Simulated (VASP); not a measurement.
Input of a VASP 6.6.1 run:

File INCAR:

```
SYSTEM = Hf27BCl3O54
PREC     = Accurate       ! precision mode
ENCUT    = 400            ! plane-wave cutoff, eV
EDIFF    = 1E-6           ! SCF threshold, eV
ISMEAR   = 0              ! smearing method
SIGMA    = 0.05           ! smearing width, eV
LREAL    = Auto         
LASPH    = .TRUE.         ! aspherical terms in the spheres
NELM     = 80             ! most SCF steps
ALGO     = Normal         ! electronic algorithm
ISIF     = 2              ! what is computed and relaxed
LWAVE    = .FALSE.        ! write WAVECAR
LCHARG   = .FALSE.        ! write CHGCAR
GGA      = PE             ! functional
IVDW     = 12             ! dispersion correction
NBANDS   = 357            ! bands
ISYM     = 0            
LUSENCCL = .FALSE.
```

Contents of KPOINTS:

```
regular mesh
0
G
  1 1 1
  0 0 0
```

File POSCAR:

```
Hf27BCl3O54
1.0
   10.7763073453      0.0000000000      0.0000000000
    5.3881536726      9.3325559200      0.0000000000
    0.0000000000      0.0000000000     22.8323484187
Hf O B Cl
27 54 1 3
Direct
    0.1111111111      0.1111111111      0.1416076342
    0.4444444444      0.1111111111      0.1416076342
    0.7777777778      0.1111111111      0.1416076342
    0.1111111111      0.4444444444      0.1416076342
    0.4444444444      0.4444444444      0.1416076342
    0.7777777778      0.4444444444      0.1416076342
    0.1111111111      0.7777777778      0.1416076342
    0.4444444444      0.7777777778      0.1416076342
    0.7777777778      0.7777777778      0.1416076342
    0.8888888889      0.2222222222      0.2700630744
    0.2222222222      0.2222222222      0.2700630744
    0.5555555556      0.2222222222      0.2700630744
    0.8888888889      0.5555555556      0.2700630744
    0.2222222222      0.5555555556      0.2700630744
    0.5555555556      0.5555555556      0.2700630744
    0.8888888889      0.8888888889      0.2700630744
    0.2222222222      0.8888888889      0.2700630744
    0.5555555556      0.8888888889      0.2700630744
    0.0000000000      0.0000000000      0.3985185146
    0.3333333333      0.0000000000      0.3985185146
    0.6666666667      0.0000000000      0.3985185146
    0.0000000000      0.3333333333      0.3985185146
    0.3333333333      0.3333333333      0.3985185146
    0.6666666667      0.3333333333      0.3985185146
    0.0000000000      0.6666666667      0.3985185146
    0.3333333333      0.6666666667      0.3985185146
    0.6666666667      0.6666666667      0.3985185146
    0.1111111111      0.1111111111      0.4306323747
    0.4444444444      0.1111111111      0.4306323747
    0.7777777778      0.1111111111      0.4306323747
    0.1111111111      0.4444444444      0.4306323747
    0.4444444444      0.4444444444      0.4306323747
    0.7777777778      0.4444444444      0.4306323747
    0.1111111111      0.7777777778      0.4306323747
    0.4444444444      0.7777777778      0.4306323747
    0.7777777778      0.7777777778      0.4306323747
    0.8888888889      0.2222222222      0.1737214942
    0.2222222222      0.2222222222      0.1737214942
    0.5555555556      0.2222222222      0.1737214942
    0.8888888889      0.5555555556      0.1737214942
    0.2222222222      0.5555555556      0.1737214942
    0.5555555556      0.5555555556      0.1737214942
    0.8888888889      0.8888888889      0.1737214942
    0.2222222222      0.8888888889      0.1737214942
    0.5555555556      0.8888888889      0.1737214942
    0.0000000000      0.0000000000      0.3021769344
    0.3333333333      0.0000000000      0.3021769344
    0.6666666667      0.0000000000      0.3021769344
    0.0000000000      0.3333333333      0.3021769344
    0.3333333333      0.3333333333      0.3021769344
    0.6666666667      0.3333333333      0.3021769344
    0.0000000000      0.6666666667      0.3021769344
    0.3333333333      0.6666666667      0.3021769344
    0.6666666667      0.6666666667      0.3021769344
    0.1111111111      0.1111111111      0.2379492143
    0.4444444444      0.1111111111      0.2379492143
    0.7777777778      0.1111111111      0.2379492143
    0.1111111111      0.4444444444      0.2379492143
    0.4444444444      0.4444444444      0.2379492143
    0.7777777778      0.4444444444      0.2379492143
    0.1111111111      0.7777777778      0.2379492143
    0.4444444444      0.7777777778      0.2379492143
    0.7777777778      0.7777777778      0.2379492143
    0.8888888889      0.2222222222      0.3664046546
    0.2222222222      0.2222222222      0.3664046546
    0.5555555556      0.2222222222      0.3664046546
    0.8888888889      0.5555555556      0.3664046546
    0.2222222222      0.5555555556      0.3664046546
    0.5555555556      0.5555555556      0.3664046546
    0.8888888889      0.8888888889      0.3664046546
    0.2222222222      0.8888888889      0.3664046546
    0.5555555556      0.8888888889      0.3664046546
    0.0000000000      0.0000000000      0.1094937741
    0.3333333333      0.0000000000      0.1094937741
    0.6666666667      0.0000000000      0.1094937741
    0.0000000000      0.3333333333      0.1094937741
    0.3333333333      0.3333333333      0.1094937741
    0.6666666667      0.3333333333      0.1094937741
    0.0000000000      0.6666666667      0.1094937741
    0.3333333333      0.6666666667      0.1094937741
    0.6666666667      0.6666666667      0.1094937741
    0.4444444444      0.4444444444      0.5042121909
    0.5303127234      0.5431033202      0.5042121909
    0.2599172731      0.5303128907      0.5042121909
    0.5431032853      0.2599173263      0.5041532182
```

Potentials or basis: VASP PAW PBE potentials, release 64 (Hf_pv, O, B, Cl).

Command:

```sh
$ cat potpaw_PBE.64/Hf_pv/POTCAR potpaw_PBE.64/O/POTCAR potpaw_PBE.64/B/POTCAR potpaw_PBE.64/Cl/POTCAR > POTCAR
$ mpirun -np 1 vasp_gam > vasp.out
```

Question: Predict the dispersion energy per atom.

Answer: -0.179 eV.

Question: Predict the largest force.

Answer: 3.903 eV/Å.

Question: Predict the band gap on the k mesh.

Answer: 4.19 eV, direct.

Forces in eV/Å, atoms in the order of the input:
```
Hf  -0.001 -0.001  1.058
Hf  -0.008 -0.009  1.049
Hf   0.009 -0.008  1.050
Hf  -0.012 -0.002  1.049
Hf   0.002  0.001  1.032
Hf   0.010 -0.004  1.048
Hf  -0.002  0.012  1.050
Hf   0.001  0.011  1.048
Hf   0.001  0.000  1.053
Hf   0.050 -0.030  0.028
Hf  -0.049 -0.028  0.027
Hf  -0.001 -0.059 -0.108
Hf   0.002 -0.019  0.052
Hf  -0.051  0.029 -0.108
Hf   0.050  0.029 -0.107
Hf   0.016  0.010  0.052
Hf   0.000  0.058  0.028
Hf  -0.016  0.010  0.052
Hf  -0.066 -0.026 -0.966
Hf   0.057 -0.044 -0.966
Hf   0.005 -0.177 -1.112
Hf   0.011  0.071 -0.966
Hf  -1.268 -0.707 -1.214
Hf   1.245 -0.744 -1.214
Hf  -0.157  0.081 -1.112
Hf   0.022  1.450 -1.214
Hf   0.149  0.094 -1.111
O    0.000  0.000  0.495
O   -0.367 -0.334  0.098
O    0.443 -0.472 -0.003
O   -0.628 -0.148 -0.002
O   -0.001  0.007 -1.437
O    0.471 -0.149  0.098
O   -0.106  0.483  0.099
O    0.187  0.618 -0.003
O   -0.001 -0.001  0.518
O   -0.003  0.003  0.340
O    0.004  0.002  0.340
O   -0.001  0.008  0.363
O    0.000 -0.002  0.340
O    0.006 -0.004  0.363
O   -0.007 -0.004  0.363
O    0.001  0.001  0.340
O    0.001 -0.004  0.340
O   -0.002  0.002  0.340
O    0.005  0.002  0.370
O   -0.006  0.003  0.368
O    0.003  0.053  0.428
O   -0.001 -0.007  0.368
O    0.032  0.019  0.481
O   -0.032  0.016  0.481
O    0.047 -0.025  0.428
O    0.000 -0.036  0.481
O   -0.046 -0.026  0.428
O    0.000  0.000 -0.419
O    0.017  0.018 -0.407
O   -0.018  0.018 -0.408
O    0.024  0.006 -0.408
O   -0.001  0.000 -0.387
O   -0.024  0.008 -0.408
O    0.007 -0.024 -0.407
O   -0.005 -0.025 -0.408
O   -0.002 -0.001 -0.412
O   -0.129  0.073 -0.339
O    0.128  0.076 -0.338
O   -0.003  0.439 -0.337
O   -0.009  0.074 -0.392
O    0.381 -0.218 -0.337
O   -0.379 -0.222 -0.337
O   -0.060 -0.045 -0.393
O    0.002 -0.148 -0.339
O    0.069 -0.029 -0.392
O   -0.002 -0.001 -0.515
O    0.001 -0.001 -0.515
O    0.001  0.004 -0.515
O   -0.001  0.001 -0.515
O    0.005  0.003 -0.513
O   -0.005  0.002 -0.514
O    0.004 -0.001 -0.515
O   -0.001 -0.005 -0.514
O   -0.003 -0.002 -0.514
B   -0.001  0.001 -3.684
Cl   2.112  1.401  2.958
Cl  -2.269  1.128  2.959
Cl   0.158 -2.535  2.964
```

Caveat: spin-orbit coupling is left out, which moves the levels of the heavy elements.

Cost: the PBE+D3(BJ) single point behind this (85 atoms in its input) took 3.7 min of wall time on one NVIDIA H100 GPU, with one MPI rank of AMD EPYC 7R13 (Zen 3). The host and GPU were shared with other jobs, which can slow a run.
